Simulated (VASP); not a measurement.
A convergence study with VASP on CeO2 (fluorite): a few settings are varied, all else stays as given below, so the limit is that of these other settings. The cell's lengths are 1 % over those of the tabulated start and one atom is moved, so it is off equilibrium.

```yaml
crystal:
  lattice:
    - [0.00000, 2.73205, 2.73205]
    - [2.73205, 0.00000, 2.73205]
    - [2.73205, 2.73205, 0.00000]
  atoms:
    - { symbol: Ce, position: [0.00000, 0.00000, 0.00000] }
    - { symbol: O, position: [0.25000, 0.25000, 0.25000] }
    - { symbol: O, position: [0.73891, 0.76109, 0.76109] }
```

The numbers are results of PBE GGA, VASP's PBE PAW potentials (set 64) (plane waves; VASP), not measurements. The last row used: ADDGRID = .TRUE., 600 eV cut-off, 8×8×8 Γ-centred mesh, Gaussian smearing of 0.050 eV, potentials Ce O.

Gaps are read on the run's mesh, which can miss a band edge.

```
setting                                         E (eV/atom)  pressure (GPa)  largest force (eV/Å)  gap on the mesh (eV)  plane waves
----------------------------------------------  -----------  --------------  --------------------  --------------------  -----------
ADDGRID = unset, ENCUT = 300, PREC = Low         (withheld)      (withheld)            (withheld)                 1.869          531
ADDGRID = unset, ENCUT = 300, PREC = Normal         -8.8285          -37.23                 0.366                 1.869          531
ADDGRID = .TRUE., ENCUT = 300, PREC = Normal        -8.8285          -37.23                 0.365                 1.869          531
ADDGRID = .TRUE., ENCUT = 300, PREC = Accurate      -8.8291          -36.80                 0.361                 1.869          531
ADDGRID = unset, ENCUT = 400, PREC = Low            -8.7559           -4.69                 0.418                 1.850          754
ADDGRID = unset, ENCUT = 400, PREC = Normal         -8.7550           -4.73                 0.415                 1.850          754
ADDGRID = .TRUE., ENCUT = 400, PREC = Normal        -8.7550           -4.73                 0.414                 1.850          754
ADDGRID = .TRUE., ENCUT = 400, PREC = Accurate      -8.7543           -4.78                 0.414                 1.850          754
ADDGRID = unset, ENCUT = 500, PREC = Low            -8.7403            0.02                 0.411                 1.844         1056
ADDGRID = unset, ENCUT = 500, PREC = Normal         -8.7393           -0.02                 0.407                 1.845         1056
ADDGRID = .TRUE., ENCUT = 500, PREC = Normal        -8.7393           -0.02                 0.407                 1.845         1056
ADDGRID = .TRUE., ENCUT = 500, PREC = Accurate      -8.7393           -0.02                 0.407                 1.845         1056
ADDGRID = unset, ENCUT = 600, PREC = Low            -8.7419            0.10                 0.411                 1.845         1380
ADDGRID = unset, ENCUT = 600, PREC = Normal         -8.7409            0.06                 0.407                 1.845         1380
ADDGRID = .TRUE., ENCUT = 600, PREC = Normal        -8.7409            0.06                 0.407                 1.845         1380
ADDGRID = .TRUE., ENCUT = 600, PREC = Accurate      -8.7409            0.06                 0.407                 1.845         1380
```

Question: Some entries are withheld; supply them.

Answer: 
- ADDGRID = unset, ENCUT = 300, PREC = Low, E (eV/atom): -8.8293
- ADDGRID = unset, ENCUT = 300, PREC = Low, pressure (GPa): -37.19
- ADDGRID = unset, ENCUT = 300, PREC = Low, largest force (eV/Å): 0.369

Left out are rungs that failed or repeat a setting and relaxations that didn't move; long series are thinned to 24 rows.

The compound is CeO2 in the fluorite structure. The cell was not relaxed at this level, it is distorted from the ideal structure. The run is not spin-polarised, so no magnetic state was tried.
